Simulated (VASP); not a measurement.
All values below come from TPSS meta-GGA, VASP's PBE PAW potentials (set 64) (plane waves; VASP).

A VASP calculation is set up with these files.

KPOINTS:
```
Automatic mesh
0
Gamma
7 7 7
0 0 0
```

POSCAR:
```
Sb
1.0
  4.0360206718  -2.2042954149  -0.0039230641
  4.0360206718   2.2042954149  -0.0039230641
  2.8356544623   0.0000000000   3.6204224302
Sb
2
Cartesian
  2.5424459275   0.0000000000   0.8420458427
  8.3652498784   0.0000000000   2.7705304593
```

**INCAR**
```
SYSTEM = Sb
PREC = Accurate; ENCUT = 520; LREAL = .False.
LASPH = .True.
EDIFF = 1E-7; NELM = 100; ALGO = Normal
LMAXMIX = 4; LMIXTAU = .True.
ISMEAR = 0; SIGMA = 0.05
METAGGA = TPSS
IBRION = 2; NSW = 30; ISIF = 4
EDIFFG = -0.01
LWAVE = .False.; LCHARG = .False.
```

POTCAR, in this order: Sb (PBE.64 set). Program: vasp_std.

What VASP printed:

OSZICAR:
```
       N       E                     dE             d eps       ncg     rms          rms(c)
DAV:   1     0.206931210092E+02    0.20693E+02   -0.38325E+03   792   0.911E+02
DAV:   2    -0.227544581563E+02   -0.43448E+02   -0.42431E+02   996   0.131E+02
DAV:   3    -0.247170635430E+02   -0.19626E+01   -0.19371E+01  1002   0.344E+01
DAV:   4    -0.247423574753E+02   -0.25294E-01   -0.25282E-01  1021   0.382E+00
DAV:   5    -0.247425019606E+02   -0.14449E-03   -0.14448E-03   971   0.324E-01    0.305E+00
DAV:   6    -0.242302823604E+02    0.51222E+00   -0.31192E+00   859   0.206E+01    0.181E+00
DAV:   7    -0.242462032758E+02   -0.15921E-01   -0.46228E-02   868   0.211E+00    0.894E-01
DAV:   8    -0.242079051487E+02    0.38298E-01   -0.54439E-02   794   0.299E+00    0.264E-01
DAV:   9    -0.242482553742E+02   -0.40350E-01   -0.49615E-02   792   0.291E+00    0.111E-01
DAV:  10    -0.242553450347E+02   -0.70897E-02   -0.91361E-03   794   0.117E+00    0.187E-02
DAV:  11    -0.242545345477E+02    0.81049E-03   -0.21625E-03   813   0.614E-01    0.438E-02
DAV:  12    -0.242557177137E+02   -0.11832E-02   -0.72693E-04   799   0.391E-01    0.101E-02
DAV:  13    -0.242557348266E+02   -0.17113E-04   -0.74540E-05   820   0.102E-01    0.269E-03
DAV:  14    -0.242557672573E+02   -0.32431E-04   -0.26198E-05   812   0.811E-02    0.366E-03
DAV:  15    -0.242557691380E+02   -0.18807E-05   -0.72146E-07   876   0.113E-02    0.906E-04
DAV:  16    -0.242557701535E+02   -0.10155E-05   -0.64482E-07   796   0.118E-02    0.260E-04
DAV:  17    -0.242557702091E+02   -0.55609E-07   -0.37154E-08   405   0.324E-03
   1 F= -.24255770E+02 E0= -.24255770E+02  d E =-.242558E+02
       N       E                     dE             d eps       ncg     rms          rms(c)
DAV:   1    -0.242571573423E+02   -0.13872E-02   -0.37999E-02   836   0.120E+00    0.499E-02
DAV:   2    -0.242573203756E+02   -0.16303E-03   -0.10094E-03   859   0.272E-01    0.208E-02
DAV:   3    -0.242573284754E+02   -0.80998E-05   -0.20060E-05   938   0.412E-02    0.977E-03
DAV:   4    -0.242573308315E+02   -0.23561E-05   -0.48768E-06   845   0.197E-02    0.277E-03
DAV:   5    -0.242573297082E+02    0.11233E-05   -0.17886E-06   794   0.162E-02    0.112E-03
DAV:   6    -0.242573312162E+02   -0.15080E-05   -0.84731E-07   792   0.112E-02    0.205E-04
DAV:   7    -0.242573313144E+02   -0.98131E-07   -0.38894E-08   402   0.202E-03
   2 F= -.24257331E+02 E0= -.24257331E+02  d E =-.156111E-02
       N       E                     dE             d eps       ncg     rms          rms(c)
DAV:   1    -0.242579797637E+02   -0.64855E-03   -0.57963E-02   820   0.148E+00    0.633E-02
DAV:   2    -0.242582288559E+02   -0.24909E-03   -0.15569E-03   859   0.338E-01    0.257E-02
DAV:   3    -0.242582398860E+02   -0.11030E-04   -0.30640E-05   936   0.505E-02    0.122E-02
DAV:   4    -0.242582430184E+02   -0.31324E-05   -0.75871E-06   848   0.235E-02    0.349E-03
DAV:   5    -0.242582415482E+02    0.14702E-05   -0.23206E-06   795   0.178E-02    0.138E-03
DAV:   6    -0.242582435499E+02   -0.20017E-05   -0.11285E-06   792   0.124E-02    0.256E-04
DAV:   7    -0.242582436931E+02   -0.14318E-06   -0.53900E-08   409   0.235E-03    0.184E-04
DAV:   8    -0.242582436592E+02    0.33938E-07   -0.14369E-08   396   0.137E-03
   3 F= -.24258244E+02 E0= -.24258244E+02  d E =-.247345E-02
       N       E                     dE             d eps       ncg     rms          rms(c)
DAV:   1    -0.242582680446E+02   -0.24352E-04   -0.44118E-03   819   0.409E-01    0.174E-02
DAV:   2    -0.242582881065E+02   -0.20062E-04   -0.11845E-04   858   0.931E-02    0.711E-03
DAV:   3    -0.242582897842E+02   -0.16777E-05   -0.24609E-06   937   0.144E-02    0.336E-03
DAV:   4    -0.242582905449E+02   -0.76074E-06   -0.60451E-07   847   0.701E-03    0.974E-04
DAV:   5    -0.242582903268E+02    0.21812E-06   -0.23498E-07   794   0.618E-03    0.380E-04
DAV:   6    -0.242582905174E+02   -0.19053E-06   -0.11544E-07   474   0.439E-03    0.779E-05
DAV:   7    -0.242582905328E+02   -0.15402E-07   -0.61209E-09   396   0.724E-04
   4 F= -.24258291E+02 E0= -.24258290E+02  d E =-.252032E-02
       N       E                     dE             d eps       ncg     rms          rms(c)
DAV:   1    -0.242584841893E+02   -0.19367E-03   -0.60544E-03   818   0.454E-01    0.329E-02
DAV:   2    -0.242584541266E+02    0.30063E-04   -0.17198E-04   843   0.102E-01    0.189E-02
DAV:   3    -0.242584515427E+02    0.25839E-05   -0.67276E-05   977   0.576E-02    0.467E-03
DAV:   4    -0.242584499502E+02    0.15926E-05   -0.87158E-06   812   0.240E-02    0.181E-03
DAV:   5    -0.242584515617E+02   -0.16115E-05   -0.54193E-06   792   0.208E-02    0.179E-03
DAV:   6    -0.242584529934E+02   -0.14317E-05   -0.10435E-06   800   0.785E-03    0.392E-04
DAV:   7    -0.242584530115E+02   -0.18086E-07   -0.39426E-08   407   0.173E-03
   5 F= -.24258453E+02 E0= -.24258453E+02  d E =-.162479E-03
       N       E                     dE             d eps       ncg     rms          rms(c)
DAV:   1    -0.242585207343E+02   -0.67741E-04   -0.39768E-03   819   0.368E-01    0.266E-02
DAV:   2    -0.242585012887E+02    0.19446E-04   -0.11354E-04   843   0.831E-02    0.154E-02
DAV:   3    -0.242584995259E+02    0.17629E-05   -0.44143E-05   980   0.462E-02    0.376E-03
DAV:   4    -0.242584986407E+02    0.88512E-06   -0.52291E-06   812   0.184E-02    0.149E-03
DAV:   5    -0.242584995279E+02   -0.88718E-06   -0.30811E-06   793   0.151E-02    0.138E-03
DAV:   6    -0.242585003357E+02   -0.80774E-06   -0.63398E-07   802   0.576E-03    0.320E-04
DAV:   7    -0.242585003531E+02   -0.17455E-07   -0.27006E-08   403   0.124E-03
   6 F= -.24258500E+02 E0= -.24258500E+02  d E =-.209820E-03
```

### OUTCAR
```
------------------------ aborting loop because EDIFF is reached ----------------------------------------
  FORCE on cell =-STRESS in cart. coord.  units (eV):
  Direction    XX          YY          ZZ          XY          YZ          ZX
  --------------------------------------------------------------------------------------
  Total       -0.4186844     -0.4225781     -0.4221510     -0.0000000      0.0000000      0.0012897
  in kB      -10.4052946    -10.5020626    -10.4914499     -0.0000000      0.0000000      0.0320511
  external PRESSURE =     -10.4662691 kB  Pullay stress =       0.0000000 kB
  volume of cell :       64.47
      direct lattice vectors                 reciprocal lattice vectors
     4.067459163 -2.194283222  0.012578602     0.123229225 -0.227864842 -0.097772478
     4.067459163  2.194283222  0.012578602     0.123229225  0.227864842 -0.097772478
     2.872545218  0.000000000  3.620461784    -0.000856273 -0.000000000  0.276887243
 POSITION                                       TOTAL-FORCE (eV/Angst)
 -----------------------------------------------------------------------------------
      2.55048      0.00000      0.84471         0.001570      0.000000      0.000520
      8.45699      0.00000      2.80091        -0.001570     -0.000000     -0.000520
 -----------------------------------------------------------------------------------
    total drift:                                0.000000     -0.000000      0.000000
  FREE ENERGIE OF THE ION-ELECTRON SYSTEM (eV)
  ---------------------------------------------------
  free  energy   TOTEN  =       -24.2585003531 eV

  energy  without entropy=      -24.2584997013  energy(sigma->0) =      -24.25850003

 reached required accuracy - stopping structural energy minimisation
```
(Selected blocks of OUTCAR.)

### CONTCAR
```
Sb
   1.00000000000000
     4.0674591629884533   -2.1942832216257839    0.0125786019785190
     4.0674591629884533    2.1942832216257839    0.0125786019785191
     2.8725452184125486    0.0000000000000000    3.6204617842492577
  Sb
     2
Direct
     0.2317042335105812    0.2317042335105812    0.2317042335214272
     0.7682957664894188    0.7682957664894188    0.7682957664785728
```

### OUTCAR
```
 val. band max:        6.2788791471   @ k =   0.4286   0.2857   0.2857

 cond. band min:       6.5494808635   @ k =   0.4286  -0.0000   0.0000


 Fermi energy:         6.4141799349

 k-point     1 :       0.0000    0.0000    0.0000
  band No.  band energies     occupation
      1      -5.9410      2.00000
      2       1.3717      2.00000
      3       4.5537      2.00000
      4       4.7709      2.00000
      5       4.7709      2.00000
      6       8.3584      0.00000
      7       9.0343      0.00000
      8       9.0343      0.00000
      9      11.7352      0.00000

 k-point     2 :       0.1429   -0.0000    0.0000
  band No.  band energies     occupation
      1      -5.7265      2.00000
      2       0.6062      2.00000
      3       4.5698      2.00000
      4       4.7046      2.00000
      5       5.0028      2.00000
      6       8.2455      0.00000
      7       8.5359      0.00000
      8       8.6360      0.00000
      9      11.0597      0.00000

 k-point     3 :       0.2857   -0.0000   -0.0000
  band No.  band energies     occupation
      1      -5.0934      2.00000
      2      -0.9425      2.00000
      3       4.5418      2.00000
      4       4.5887      2.00000
      5       5.4535      2.00000
      6       7.3757      0.00000
      7       7.6600      0.00000
      8       7.8330      0.00000
      9      11.6103      0.00000

 k-point     4 :       0.4286   -0.0000    0.0000
  band No.  band energies     occupation
      1      -4.1086      2.00000
      2      -2.5032      2.00000
      3       4.5265      2.00000
      4       4.6069      2.00000
      5       5.9190      2.00000
      6       6.5495      0.00013
      7       6.8739      0.00000
      8       7.2841      0.00000
      9      13.1043      0.00000

 k-point     5 :       0.1429    0.1429    0.0000
  band No.  band energies     occupation
      1      -5.6724      2.00000
      2       0.5312      2.00000
      3       4.0688      2.00000
...
```

Unless said otherwise, spin-orbit coupling is left out, though it shifts the bands of the heavy elements here.

The compound is Sb in the a7 structure. Antimony is a semimetal: the gap between the printed band edges comes from the 7×7×7 mesh, which misses the band extrema, and isn't a real band gap. This cell is one point of a volume scan, at 1.03 of the reference volume. Symmetry was kept, so distortions that lower it aren't found.
